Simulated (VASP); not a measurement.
VASP runs on PbTe (space group Fm-3m) share one base input (PBE GGA, plane waves, VASP's PBE PAW potentials (set 64)) and change the settings named in each case.

**POSCAR**
```
PbTe
1
    0.0000000000     3.2710210000     3.2710210000
    3.2710210000     0.0000000000     3.2710210000
    3.2710210000     3.2710210000     0.0000000000
Te Pb
1 1
Direct
  0.5000000000   0.5000000000   0.5000000000
  0.0000000000   0.0000000000   0.0000000000
```

File KPOINTS:
```
kpoints
0
gamma
  6 6 6
0 0 0
```

INCAR:
```
SYSTEM = PbTe
PREC = Accurate
ENCUT = 300
EDIFF = 1E-6
NELM = 100
ALGO = Normal
LREAL = .FALSE.
LASPH = .TRUE.
ISMEAR = -1
SIGMA = 0.01
GGA = PE
LMAXMIX = 4
LWAVE = .FALSE.
LCHARG = .FALSE.
ISIF = 2
```

POTCAR, in this order: Te Pb_d (PBE.64 set). Program: vasp_std.

```json
[
 {"change": "base run", "E(σ→0) (eV/atom)": "-3.7603", "pressure (GPa)": "0.18", "−TS (eV)": "0.0000"},
 {"change": "EDIFF = 1E-09, ENCUT = 420, KPOINTS 9×9×9 Γ-centred mesh", "E(σ→0) (eV/atom)": "-3.7611", "pressure (GPa)": "0.48", "−TS (eV)": "0.0000"},
 {"change": "EDIFF = 1E-04, KPOINTS 4×4×4 Γ-centred mesh shifted by (0.5, 0.5, 0.5)", "E(σ→0) (eV/atom)": "-3.7636", "pressure (GPa)": "0.29", "−TS (eV)": "0.0000"},
 {"change": "ENCUT = 180, GGA removed, KPOINTS 3×3×3 Γ-centred mesh shifted by (0.5, 0.5, 0.5), POTCAR Te Pb_d (LDA.64 set)", "E(σ→0) (eV/atom)": "-4.0171", "pressure (GPa)": "-34.05", "−TS (eV)": "0.0000"},
 {"change": "ENCUT = 210, GGA removed, SIGMA = 0.2, KPOINTS 4×4×4 Γ-centred mesh, POTCAR Te Pb_d (LDA.64 set)", "E(σ→0) (eV/atom)": "-4.3344", "pressure (GPa)": "-8.50", "−TS (eV)": "-0.0393"},
 {"change": "EDIFF = 1E-04, ENCUT = 240, KPOINTS 6×6×6 Γ-centred mesh shifted by (0.5, 0.5, 0.5)", "E(σ→0) (eV/atom)": "-3.7593", "pressure (GPa)": "0.20", "−TS (eV)": "0.0000"},
 {"change": "ENCUT = 210, KPOINTS 8×8×8 Γ-centred mesh shifted by (0.5, 0.5, 0.5)", "E(σ→0) (eV/atom)": "-3.7437", "pressure (GPa)": "-4.78", "−TS (eV)": "0.0000"},
 {"change": "AEXX = 0.2, AGGAC = 0.81, AGGAX = 0.72, ALDAC = 0.19, GGA = B3, HFRCUT = -1, ISYM = 3, LHFCALC = .TRUE., PRECFOCK = Fast, KPOINTS 3×3×3 Γ-centred mesh", "E(σ→0) (eV/atom)": "-4.2270", "pressure (GPa)": "1.80", "−TS (eV)": "0.0000"},
 {"change": "AEXX = 0.25, HFSCREEN = 0.2, ISYM = 3, LHFCALC = .TRUE., PRECFOCK = Fast, KPOINTS 2×2×2 Γ-centred mesh", "E(σ→0) (eV/atom)": "-3.8119", "pressure (GPa)": "5.28", "−TS (eV)": "0.0000"}
]
```
 Energies of different potentials or functionals have different zeros.  Unless said otherwise, spin-orbit coupling is left out, though it shifts the bands of the heavy elements here. At 300 eV the pressure can carry a Pulay error, and at 180 and 210 eV this error is large: the strongly negative pressures there come mostly from the low cutoff, and the energies are not converged either. The hybrid runs use coarse meshes (3×3×3 and 2×2×2), so their energies and pressures mix the effect of the functional with a k-mesh error.

Left out are runs that ran out of time, are held back, or changed the cell or the kind of run, fixed moments of cells without a moment, rows past the twelfth, gaps on odd meshes, pressures of charged cells and columns that move by less than the noise.

The structure is a typed PbTe crystal. The cell was not relaxed at this level, its lattice was scaled by up to 2.5 %.
